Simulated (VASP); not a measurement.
# TiBr3 (P6_3/mcm) in VASP: band structure with PBE

Aim: the band structure of TiBr3 with PBE.

All numbers are computed with VASP 6.6.1; they aren't measurements. Logs are shortened: lines on timing, memory, paths and dates and some standing lists are left out, and cuts for length are marked.

**1. The structure**

It takes space group P6_3/mcm (No. 193, hexagonal). Conventional cell: a = 7.444 Å, b = 7.444 Å, c = 5.982 Å, α = 90.00°, β = 90.00°, γ = 120.00°. Ti (site symmetry -3m) has 6 Br at 2.57 Å as nearest neighbours. Br (site symmetry m2m) has 2 Ti at 2.57 Å as nearest neighbours.

The cell was built by a generator and needn't be a form met in nature.

**2. Band structure, PBE**

File INCAR:

```
SYSTEM = TiBr3
PREC = Accurate
ENCUT = 520
EDIFF = 1E-6
ISMEAR = 0
SIGMA = 0.1
LREAL = .FALSE.
LASPH = .TRUE.
NELM = 80
ALGO = Normal
ISIF = 2
LWAVE = .FALSE.
LCHARG = .FALSE.
LMAXMIX = 4
GGA = PE
NBANDS = 43
KPAR = 2
```

File KPOINTS:

```
Automatic mesh
0
G
  6 6 6
  0 0 0
```

File POSCAR:

```
TiBr3
1.0
    7.4435800000      0.0000000000      0.0000000000
   -3.7217900000      6.4463300000      0.0000000000
    0.0000000000      0.0000000000      5.9821400000
Ti Br
2 6
Direct
    0.0000000000      0.0000000000      0.0000000000
    0.0000000000      0.0000000000      0.5000000000
    0.7187110000      0.7187110000      0.2500000000
    0.7187110000      0.0000000000      0.7500000000
    0.0000000000      0.7187110000      0.7500000000
    0.0000000000      0.2812890000      0.2500000000
    0.2812890000      0.0000000000      0.2500000000
    0.2812890000      0.2812890000      0.7500000000
```

File KPOINTS_OPT:

```
path GMKGALHA,LM,KH
10
line-mode
reciprocal
 0.0000000000  0.0000000000  0.0000000000  G
 0.5000000000  0.0000000000  0.0000000000  M

 0.5000000000  0.0000000000  0.0000000000  M
 0.3333333333  0.3333333333  0.0000000000  K

 0.3333333333  0.3333333333  0.0000000000  K
 0.0000000000  0.0000000000  0.0000000000  G

 0.0000000000  0.0000000000  0.0000000000  G
 0.0000000000  0.0000000000  0.5000000000  A

 0.0000000000  0.0000000000  0.5000000000  A
 0.5000000000  0.0000000000  0.5000000000  L

 0.5000000000  0.0000000000  0.5000000000  L
 0.3333333333  0.3333333333  0.5000000000  H

 0.3333333333  0.3333333333  0.5000000000  H
 0.0000000000  0.0000000000  0.5000000000  A

 0.5000000000  0.0000000000  0.5000000000  L
 0.5000000000  0.0000000000  0.0000000000  M

 0.3333333333  0.3333333333  0.0000000000  K
 0.3333333333  0.3333333333  0.5000000000  H
```

Potentials or basis: VASP PAW PBE potentials, release 64 (Ti_sv, Br).

Launch:

```console
> cat potpaw_PBE.64/Ti_sv/POTCAR potpaw_PBE.64/Br/POTCAR > POTCAR
> mpirun -np 2 vasp_std > vasp.out
```

OUTCAR:

```text
SYSTEM = TiBr3
   PREC = Accurate
   ENCUT = 520
   EDIFF = 1E-6
   ISMEAR = 0
   LREAL = .FALSE.
   LASPH = .TRUE.
   NELM = 80
   ISIF = 2
   GGA = PE

 ion  position               nearest neighbor table
   1  0.000  0.000  0.000-   4 2.57   7 2.57   5 2.57   6 2.57   3 2.57   8 2.57
   2  0.000  0.000  0.500-   4 2.57   7 2.57   5 2.57   6 2.57   3 2.57   8 2.57
   3  0.719  0.719  0.250-   1 2.57   2 2.57
   4  0.719  0.000  0.750-   1 2.57   2 2.57
   5  0.000  0.719  0.750-   1 2.57   2 2.57
   6  0.000  0.281  0.250-   1 2.57   2 2.57
   7  0.281  0.000  0.250-   1 2.57   2 2.57
   8  0.281  0.281  0.750-   1 2.57   2 2.57

  LATTYP: Found a hexagonal cell.
 ALAT       =     7.4435800000
 C/A-ratio  =     0.8036643658

  Lattice vectors:

 A1 = (   7.4435800000,   0.0000000000,   0.0000000000)
 A2 = (  -3.7217900000,   6.4463300000,   0.0000000000)
 A3 = (   0.0000000000,   0.0000000000,   5.9821400000)

Analysis of symmetry for initial positions (statically):
=====================================================================
 Subroutine PRICEL returns:
 Original cell was already a primitive cell.

 Routine SETGRP: Setting up the symmetry group for a
 hexagonal supercell.

 Subroutine GETGRP returns: Found 24 space group operations
 (whereof 12 operations were pure point group operations)
 out of a pool of 24 trial point group operations.

The static configuration has the point symmetry D_3d.
 The point group associated with its full space group is D_6h.

Analysis of symmetry for dynamics (positions and initial velocities):
=====================================================================
 Subroutine PRICEL returns:
 Original cell was already a primitive cell.

 Routine SETGRP: Setting up the symmetry group for a
 hexagonal supercell.

 Subroutine GETGRP returns: Found 24 space group operations
 (whereof 12 operations were pure point group operations)
 out of a pool of 24 trial point group operations.

The dynamic configuration has the point symmetry D_3d.
 The point group associated with its full space group is D_6h.

 Subroutine INISYM returns: Found 24 space group operations
 (whereof 12 operations are pure point group operations),
 and found     1 'primitive' translations

----------------------------------------------------------------------------------------

[... 110 lines left out ...]
   ISIF   =      2    stress and relaxation
   ISYM   =      2    0-nonsym 1-usesym 2-fastsym
   POTIM  = 0.5000    time-step for ionic-motion
   TEBEG  =    0.0;   TEEND  =   0.0 temperature during run
   PSTRESS=    0.0 pullay stress
   NELECT =      66.0000    total number of electrons
   NUPDOWN=      -1.0000    fix difference up-down
   EMIN   =  10.00;   EMAX   =-10.00  energy-range for DOS
   EFERMI =   0.00;   METHOD = LEGACY
   ISMEAR =     0;   SIGMA  =   0.10  broadening in eV -4-tet -1-fermi 0-gaus
   EFERMI_NEDOS =   21; number of points for ismear=-14 and -15
   IALGO  =     38    algorithm
   IMIX   =      4    mixing-type and parameters
     AMIX     =   0.40;   BMIX     =  1.00
     AMIX_MAG =   1.60;   BMIX_MAG =  1.00
  volume/ion in A,a.u.               =      35.88       242.13
  Fermi-wavevector in a.u.,A,eV,Ry     =   1.002934  1.895271 13.685790  1.005877
  Thomas-Fermi vector in A             =   2.135454
   LORBIT       =      0    0 simple, 1 ext, 2 COOP (PROOUT), +10 PAW based schemes
   GGA     = PE    functional components
   LHFCALC =     F    Hartree Fock is set to
   AEXX    =    0.0000 exact exchange contribution
   IVDW    =     0    specifies the selected vdW correction
   LEPSILON=     F    determine dielectric tensor
   LRPA    =     F    only Hartree local field effects (RPA)
 non-spin polarized calculation
 Gauss-broadening in eV      SIGMA  =   0.10
  energy-cutoff  :      520.00
  volume of cell :      287.05
 maximum number of plane-waves:      7764
 NGX is ok and might be reduce to    56
   NGX = 27   NGY = 27   NGZ = 23

 number of electron      65.9999988 magnetization

 Free energy of the ion-electron system (eV)
  ---------------------------------------------------
  ext. energy  EPLUGINS =         0.00000000
  ---------------------------------------------------
  free energy    TOTEN  =       -35.62599087 eV

  energy without entropy =      -35.58169867  energy(sigma->0) =      -35.60384477

 E-fermi :   1.4043     XC(G=0):  -7.3208

 val. band max:        1.0246152823   @ k =   0.3333   0.3333   0.3333
 cond. band min:       1.4640198547   @ k =   0.5000   0.0000   0.0000
 fundamental gap:      0.4394045724
 Fermi energy:         1.4043432586

 k-point     1 :       0.0000    0.0000    0.0000
  band No.  band energies     occupation
      1     -57.0873      2.00000
      2     -57.0582      2.00000
      3     -33.4669      2.00000
      4     -33.4669      2.00000
      5     -33.4282      2.00000
      6     -33.4282      2.00000
[... 1093 lines left out ...]
     42       3.0955      0.00000
     43       6.5955      0.00000

 [... further k-points ...]

------------------------ aborting loop because EDIFF is reached ----------------------------------------

  FORCE on cell =-STRESS in cart. coord.  units (eV):
  Direction    XX          YY          ZZ          XY          YZ          ZX
  --------------------------------------------------------------------------------------
  -------------------------------------------------------------------------------------
  Total        0.0019426      0.0019426      0.0151758      0.0000000     -0.0000000      0.0000000
  in kB        0.0108428      0.0108428      0.0847054      0.0000000     -0.0000000      0.0000000
  external PRESSURE =       0.0354637 kB  Pullay stress =       0.0000000 kB

 VOLUME and BASIS-vectors are now :
 -----------------------------------------------------------------------------
  energy-cutoff  :      520.00
  volume of cell :      287.05
      direct lattice vectors                 reciprocal lattice vectors
     7.443580000  0.000000000  0.000000000     0.134343958  0.077563513  0.000000000
    -3.721790000  6.446330000  0.000000000     0.000000000  0.155127026  0.000000000
     0.000000000  0.000000000  5.982140000     0.000000000  0.000000000  0.167164259

 POSITION                                       TOTAL-FORCE (eV/Angst)
 -----------------------------------------------------------------------------------
      0.00000      0.00000      0.00000         0.000000      0.000000      0.000000
      0.00000      0.00000      2.99107        -0.000000      0.000000      0.000000
      2.67489      4.63305      1.49554         0.001051      0.001820     -0.000000
      5.34978      0.00000      4.48660         0.002102     -0.000000      0.000000
     -2.67489      4.63305      4.48660        -0.001051      0.001820     -0.000000
     -1.04690      1.81328      1.49554         0.001051     -0.001820      0.000000
      2.09380      0.00000      1.49554        -0.002102      0.000000     -0.000000
      1.04690      1.81328      4.48660        -0.001051     -0.001820     -0.000000
 -----------------------------------------------------------------------------------
    total drift:                               -0.000000     -0.000000      0.000000

  FREE ENERGIE OF THE ION-ELECTRON SYSTEM (eV)
  ---------------------------------------------------
  free  energy   TOTEN  =       -35.6259908662 eV

  energy  without entropy=      -35.5816986667  energy(sigma->0) =      -35.60384477
```

OSZICAR:

```text
N       E                     dE             d eps       ncg     rms          rms(c)
DAV:   1     0.666577205473E+03    0.66658E+03   -0.28834E+04  2592   0.137E+03
DAV:   2     0.400988713027E+02   -0.62648E+03   -0.60513E+03  3047   0.342E+02
[... 46 lines left out ...]
DAV:  10    -0.249679601146E+05   -0.19744E-06     1498
       N       E                     dE             ncg
DAV:   1     0.253884531411E+05   -0.95648E+04      564
DAV:   2     0.218318324536E+05   -0.35566E+04      614
DAV:   3     0.213764064782E+05   -0.45543E+03      754
DAV:   4     0.213416584411E+05   -0.34748E+02      682
DAV:   5     0.213392123056E+05   -0.24461E+01      744
DAV:   6     0.213391558338E+05   -0.56472E-01      688
DAV:   7     0.213391548394E+05   -0.99446E-03      744
DAV:   8     0.213391548199E+05   -0.19489E-04      648
DAV:   9     0.213391548194E+05   -0.53186E-06      464
```

It took 8.4 min on 2 MPI ranks of Intel Xeon Platinum 8488C (Sapphire Rapids), shared host; peak memory 0.58 GiB.

What came out:

* Free energy: -35.6260 eV
* Pressure: 0.0 GPa
* Band gap along the path: none (metal or under the smearing width)

Forces in eV/Å, atoms in the order of the input:
```
Ti   0.000  0.000  0.000
Ti   0.000  0.000  0.000
Br   0.001  0.002  0.000
Br   0.002  0.000  0.000
Br  -0.001  0.002  0.000
Br   0.001 -0.002  0.000
Br  -0.002  0.000  0.000
Br  -0.001 -0.002  0.000
```

Levels at the corners of the path, in eV from the Fermi level:
```tsv
point	band 30	band 31	band 32	band 33	band 34	band 35	band 36	band 37
Γ	-2.79	-2.44	-2.37	-1.19	0.21	0.21	0.24	0.24
M	-2.93	-2.48	-2.29	-1.18	0.06	0.20	0.24	0.24
M	-2.93	-2.48	-2.29	-1.18	0.06	0.20	0.24	0.24
K	-3.14	-2.49	-2.27	-1.19	0.13	0.13	0.24	0.24
K	-3.14	-2.49	-2.27	-1.19	0.13	0.13	0.24	0.24
Γ	-2.79	-2.44	-2.37	-1.19	0.21	0.21	0.24	0.24
Γ	-2.79	-2.44	-2.37	-1.19	0.21	0.21	0.24	0.24
A	-2.71	-2.71	-2.71	0.11	0.11	0.11	0.11	0.11
A	-2.71	-2.71	-2.71	0.11	0.11	0.11	0.11	0.11
L	-2.78	-2.76	-2.76	0.07	0.07	0.11	0.11	0.23
L	-2.78	-2.76	-2.76	0.07	0.07	0.11	0.11	0.23
H	-2.79	-2.77	-2.77	0.09	0.09	0.09	0.09	0.23
H	-2.79	-2.77	-2.77	0.09	0.09	0.09	0.09	0.23
A	-2.71	-2.71	-2.71	0.11	0.11	0.11	0.11	0.11
L	-2.78	-2.76	-2.76	0.07	0.07	0.11	0.11	0.23
M	-2.93	-2.48	-2.29	-1.18	0.06	0.20	0.24	0.24
K	-3.14	-2.49	-2.27	-1.19	0.13	0.13	0.24	0.24
H	-2.79	-2.77	-2.77	0.09	0.09	0.09	0.09	0.23
```

Caveat: semilocal functionals often make such compounds metallic where correlation or magnetic order opens a gap, which also shifts bond lengths.
